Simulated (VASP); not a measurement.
Level of theory: PBEsol GGA, VASP's PBE PAW potentials (set 64) (plane waves; VASP).

VASP ran on this input.

### INCAR
```
# general
SYSTEM   =  Be3Fe
PREC     =  Accurate
ENCUT    =  300
LREAL    =  F
LASPH    =  T

# electronic loop
EDIFF    =  1E-6
NELM     =  100
ALGO     =  Normal
LMAXMIX  =  4

# smearing
ISMEAR   =  0
SIGMA    =  0.2

# functional
GGA      =  PS

# spin
ISPIN    =  2

# ions
IBRION   =  2
NSW      =  50
ISIF     =  3
EDIFFG   =  -0.01

# output
LWAVE    =  F
LCHARG   =  F
LORBIT   =  11
```

File KPOINTS:
```
Automatic mesh
0
Gamma
6 6 6
0 0 0
```

File POSCAR:
```
Be3Fe
1
    3.2390000000     0.0000000000     0.0000000000
    0.0000000000     3.2390000000     0.0000000000
    0.0000000000     0.0000000000     3.2390000000
Be Fe
3 1
Direct
  0.0063420000   0.4994940000   0.4993890000
  0.4924130000   0.0065840000   0.5030450000
  0.4953860000   0.5007450000  -0.0064770000
  0.0058590000  -0.0068230000   0.0040430000
```

POTCAR, in this order: Be Fe (PBE.64 set). Program: vasp_std. The INCAR's line for the spin-polarised start is left out here.

The run wrote:

### OUTCAR
```
 ion  position               nearest neighbor table
   1  0.006  0.499  0.499-   2 2.24   3 2.25   4 2.27   2 2.28   3 2.28   4 2.29   4 2.29   3 2.30
                             2 2.31   4 2.32   3 2.33   2 2.34
   2  0.492  0.007  0.503-   1 2.24   3 2.26   4 2.26   4 2.26   1 2.28   3 2.28   3 2.30   1 2.31
                             4 2.32   4 2.32   3 2.33   1 2.34
   3  0.495  0.501  0.994-   4 2.25   1 2.25   2 2.26   1 2.28   2 2.28   4 2.28   4 2.30   2 2.30
                             1 2.30   2 2.33   1 2.33   4 2.33
   4  0.006  0.993  0.004-   3 2.25   2 2.26   2 2.26   1 2.27   3 2.28   1 2.29   1 2.29   3 2.30
                             1 2.32   2 2.32   2 2.32   3 2.33
  LATTYP: Found a simple cubic cell.
 ALAT       =     3.2390000000
 Subroutine PRICEL returns:
 Original cell was already a primitive cell.
 Subroutine GETGRP returns: Found  1 space group operations
The static configuration has the point symmetry C_1 .
The dynamic configuration has the point symmetry C_1 .
The overall configuration has the point symmetry C_1 .
 Subroutine INISYM returns: Found  1 space group operations
 Subroutine IBZKPT returns following result:
 Found    112 irreducible k-points:

 Following reciprocal coordinates:
            Coordinates               Weight
  0.000000  0.000000  0.000000      1.000000
  0.166667  0.000000  0.000000      2.000000
...
```

**OSZICAR**
```
       N       E                     dE             d eps       ncg     rms          rms(c)
DAV:   1     0.260573217338E+02    0.26057E+02   -0.43368E+03  5976   0.669E+02
DAV:   2    -0.243923021884E+02   -0.50450E+02   -0.45282E+02  5879   0.165E+02
DAV:   3    -0.261174547613E+02   -0.17252E+01   -0.16825E+01  7711   0.349E+01
DAV:   4    -0.261397371034E+02   -0.22282E-01   -0.22250E-01  6732   0.392E+00
DAV:   5    -0.261401023813E+02   -0.36528E-03   -0.36515E-03  7822   0.509E-01    0.220E+01
DAV:   6    -0.375932712977E+02   -0.11453E+02   -0.10582E+02  6881   0.163E+02    0.432E+01
DAV:   7    -0.216079926961E+02    0.15985E+02   -0.58569E+01  7020   0.120E+02    0.561E+00
DAV:   8    -0.217630061569E+02   -0.15501E+00   -0.12995E+00  6395   0.906E+00    0.338E+00
DAV:   9    -0.217539113438E+02    0.90948E-02   -0.51264E-02  8010   0.360E+00    0.211E+00
DAV:  10    -0.217518346642E+02    0.20767E-02   -0.14414E-02  7428   0.161E+00    0.727E-01
DAV:  11    -0.217509555097E+02    0.87915E-03   -0.17232E-03  7573   0.567E-01    0.368E-01
DAV:  12    -0.217509370679E+02    0.18442E-04   -0.13769E-04  7375   0.141E-01    0.157E-01
DAV:  13    -0.217509096551E+02    0.27413E-04   -0.12245E-05  7299   0.451E-02    0.640E-02
DAV:  14    -0.217509084412E+02    0.12138E-05   -0.45521E-06  6976   0.273E-02    0.291E-02
DAV:  15    -0.217509082629E+02    0.17832E-06   -0.12516E-06  3882   0.139E-02
   1 F= -.21750908E+02 E0= -.21739465E+02  d E =-.217509E+02  mag=     1.5606
       N       E                     dE             d eps       ncg     rms          rms(c)
DAV:   1    -0.218351432281E+02   -0.84235E-01   -0.37056E+00  6604   0.179E+01    0.262E+00
DAV:   2    -0.220326820608E+02   -0.19754E+00   -0.16783E+00  7132   0.228E+01    0.500E+00
DAV:   3    -0.217756605428E+02    0.25702E+00   -0.89545E-01  7056   0.170E+01    0.462E-01
DAV:   4    -0.217766251467E+02   -0.96460E-03   -0.16427E-02  7024   0.921E-01    0.256E-01
DAV:   5    -0.217760341734E+02    0.59097E-03   -0.96334E-04  9060   0.488E-01    0.933E-02
DAV:   6    -0.217759926454E+02    0.41528E-04   -0.87191E-05  7402   0.803E-02    0.273E-02
DAV:   7    -0.217759913981E+02    0.12473E-05   -0.62979E-06  7888   0.259E-02    0.834E-03
DAV:   8    -0.217759917139E+02   -0.31576E-06   -0.11757E-06  4517   0.126E-02
   2 F= -.21775992E+02 E0= -.21764247E+02  d E =-.250835E-01  mag=     1.5353
       N       E                     dE             d eps       ncg     rms          rms(c)
DAV:   1    -0.217783081240E+02   -0.23167E-02   -0.11409E-01  6659   0.327E+00    0.452E-01
DAV:   2    -0.217841683238E+02   -0.58602E-02   -0.51024E-02  7225   0.401E+00    0.837E-01
DAV:   3    -0.217765426307E+02    0.76257E-02   -0.24285E-02  7129   0.286E+00    0.749E-02
DAV:   4    -0.217765547796E+02   -0.12149E-04   -0.39824E-04  6939   0.141E-01    0.433E-02
DAV:   5    -0.217765401113E+02    0.14668E-04   -0.22917E-05  9294   0.668E-02    0.125E-02
DAV:   6    -0.217765393499E+02    0.76139E-06   -0.20577E-06  5489   0.120E-02
   3 F= -.21776539E+02 E0= -.21764736E+02  d E =-.256311E-01  mag=     1.5301
       N       E                     dE             d eps       ncg     rms          rms(c)
DAV:   1    -0.217821080105E+02   -0.55679E-02   -0.79418E-02  7042   0.378E+00    0.595E-01
DAV:   2    -0.217928095674E+02   -0.10702E-01   -0.95548E-02  7252   0.553E+00    0.114E+00
DAV:   3    -0.217784102856E+02    0.14399E-01   -0.43409E-02  7051   0.383E+00    0.872E-02
DAV:   4    -0.217784219438E+02   -0.11658E-04   -0.72890E-04  6549   0.191E-01    0.567E-02
DAV:   5    -0.217784023958E+02    0.19548E-04   -0.32410E-05  8864   0.751E-02    0.146E-02
DAV:   6    -0.217784011134E+02    0.12824E-05   -0.30774E-06  5271   0.228E-02    0.500E-03
DAV:   7    -0.217784011557E+02   -0.42327E-07   -0.10031E-06  3990   0.115E-02
   4 F= -.21778401E+02 E0= -.21766669E+02  d E =-.186181E-02  mag=     1.5372
       N       E                     dE             d eps       ncg     rms          rms(c)
DAV:   1    -0.217792325162E+02   -0.83140E-03   -0.14253E-02  7034   0.160E+00    0.251E-01
DAV:   2    -0.217811322200E+02   -0.18997E-02   -0.16963E-02  7252   0.233E+00    0.481E-01
DAV:   3    -0.217785723740E+02    0.25598E-02   -0.78233E-03  7114   0.162E+00    0.363E-02
DAV:   4    -0.217785737832E+02   -0.14092E-05   -0.13119E-04  6564   0.798E-02    0.241E-02
DAV:   5    -0.217785701308E+02    0.36524E-05   -0.55120E-06  7293   0.319E-02    0.627E-03
DAV:   6    -0.217785698918E+02    0.23907E-06   -0.66076E-07  4037   0.101E-02
   5 F= -.21778570E+02 E0= -.21766872E+02  d E =-.203054E-02  mag=     1.5401
       N       E                     dE             d eps       ncg     rms          rms(c)
DAV:   1    -0.217793211489E+02   -0.75102E-03   -0.33557E-02  6797   0.183E+00    0.259E-01
DAV:   2    -0.217812797381E+02   -0.19586E-02   -0.17043E-02  7206   0.232E+00    0.483E-01
DAV:   3    -0.217787271032E+02    0.25526E-02   -0.80480E-03  7100   0.164E+00    0.418E-02
DAV:   4    -0.217787319029E+02   -0.47998E-05   -0.12920E-04  6839   0.798E-02    0.243E-02
DAV:   5    -0.217787272168E+02    0.46861E-05   -0.74380E-06  7704   0.372E-02    0.689E-03
DAV:   6    -0.217787270538E+02    0.16301E-06   -0.63779E-07  4098   0.680E-03
   6 F= -.21778727E+02 E0= -.21766995E+02  d E =-.157162E-03  mag=     1.5372
```

File OUTCAR:
```
------------------------ aborting loop because EDIFF is reached ----------------------------------------
  FORCE on cell =-STRESS in cart. coord.  units (eV):
  Direction    XX          YY          ZZ          XY          YZ          ZX
  --------------------------------------------------------------------------------------
  Total        0.0078587      0.0060804      0.0074000     -0.0036795      0.0002803      0.0015634
  in kB        0.3773517      0.2919629      0.3553293     -0.1766790      0.0134582      0.0750712
  external PRESSURE =       0.3415480 kB  Pullay stress =       0.0000000 kB
  volume of cell :       33.37
      direct lattice vectors                 reciprocal lattice vectors
     3.219234408  0.000169481 -0.000072004     0.310632864 -0.000016369  0.000006945
     0.000169660  3.219534512 -0.000013585    -0.000016352  0.310603908  0.000001301
    -0.000071974 -0.000013493  3.219342670     0.000006948  0.000001310  0.310622417
 POSITION                                       TOTAL-FORCE (eV/Angst)
 -----------------------------------------------------------------------------------
      3.21901      1.61005      1.60947         0.002711     -0.001333      0.001375
      1.60980      3.21931      1.60952        -0.000645      0.003466      0.001142
      1.60978      1.60998      0.00026        -0.000905     -0.001386     -0.003325
      0.00007      0.00005      3.21926        -0.001160     -0.000747      0.000808
 -----------------------------------------------------------------------------------
    total drift:                                0.001183     -0.000604      0.000204
  FREE ENERGIE OF THE ION-ELECTRON SYSTEM (eV)
  ---------------------------------------------------
  free  energy   TOTEN  =       -21.7787270538 eV

  energy  without entropy=      -21.7552621070  energy(sigma->0) =      -21.76699458

 total charge

# of ion       s       p       d       tot
------------------------------------------
    1        0.448   0.747   0.000   1.196
    2        0.448   0.747   0.000   1.196
    3        0.448   0.747   0.000   1.196
    4        0.476   0.609   6.453   7.538
--------------------------------------------------
tot          1.821   2.851   6.453  11.125

 magnetization (x)

# of ion       s       p       d       tot
------------------------------------------
    1       -0.009  -0.007   0.000  -0.016
    2       -0.009  -0.007   0.000  -0.016
    3       -0.009  -0.007   0.000  -0.016
    4        0.031   0.015   1.506   1.552
--------------------------------------------------
tot          0.003  -0.007   1.506   1.503

 reached required accuracy - stopping structural energy minimisation
```
(Selected blocks of OUTCAR.)

File CONTCAR:
```
Be3Fe
   1.00000000000000
     3.2192344079644108    0.0001694811858982   -0.0000720040836261
     0.0001696600907003    3.2195345118104317   -0.0000135847612755
    -0.0000719740052394   -0.0000134931125410    3.2193426699034311
  Be              Fe
     3     1
Direct
     0.9999138326215972    0.5000370254357671    0.4999620496668414
     0.5000165155058135    0.9999053500799847    0.4999688806142275
     0.5000242565807899    0.5000385749188968    0.0000936080829232
     0.0000453952917994    0.0000190495653514    0.9999754616360150
```

**OUTCAR**
```
 val. band max:        6.7376303565   @ k =   0.3333   0.0000   0.0000

 cond. band min:       6.8166348192   @ k =   0.0000   0.3333   0.5000


 Fermi energy:         6.7516370922

 spin component 1

 k-point     1 :       0.0000    0.0000    0.0000
  band No.  band energies     occupation
      1      -3.7278      1.00000
      2       3.1956      1.00000
      3       3.1957      1.00000
      4       5.0945      1.00000
      5       5.0946      1.00000
      6       5.0947      1.00000
      7       5.9864      1.00000
      8       5.9877      1.00000
      9       5.9884      1.00000
     10      12.6258      0.00000
     11      14.6726      0.00000
     12      14.6740      0.00000
     13      16.3326      0.00000

 k-point     2 :       0.1667    0.0000    0.0000
  band No.  band energies     occupation
      1      -3.3956      1.00000
      2       2.7782      1.00000
      3       3.1669      1.00000
      4       4.4715      1.00000
      5       4.4719      1.00000
      6       5.1121      1.00000
      7       5.2524      1.00000
      8       6.9470      0.08361
      9       6.9480      0.08251
     10      13.1398      0.00000
     11      14.5248      0.00000
     12      15.6189      0.00000
     13      15.6197      0.00000

 k-point     3 :       0.0000    0.1667    0.0000
  band No.  band energies     occupation
      1      -3.3956      1.00000
      2       2.7777      1.00000
      3       3.1670      1.00000
      4       4.4718      1.00000
      5       4.4721      1.00000
      6       5.1123      1.00000
      7       5.2513      1.00000
      8       6.9478      0.08269
      9       6.9484      0.08204
     10      13.1406      0.00000
     11      14.5259      0.00000
     12      15.6184      0.00000
     13      15.6191      0.00000

 k-point     4 :       0.0000    0.0000    0.1667
  band No.  band energies     occupation
      1      -3.3956      1.00000
...
```

At this cut-off the stress carries a Pulay error, which pulls relaxed volumes low. The run has a spin-polarised start.

The structure comes from a computed database's Be3Fe entry; how it stands against other phases isn't given here. In the starting cell atoms are displaced from their ideal sites. This run relaxes it. The k-mesh is coarse (spacing up to 0.33 per Å, 2π included), so the numbers may not be converged in it. The run is one of a series of settings (EDIFFG = -0.01, IBRION = 2, ISIF = 3, NSW = 50 against the base run), some of them coarse on purpose.
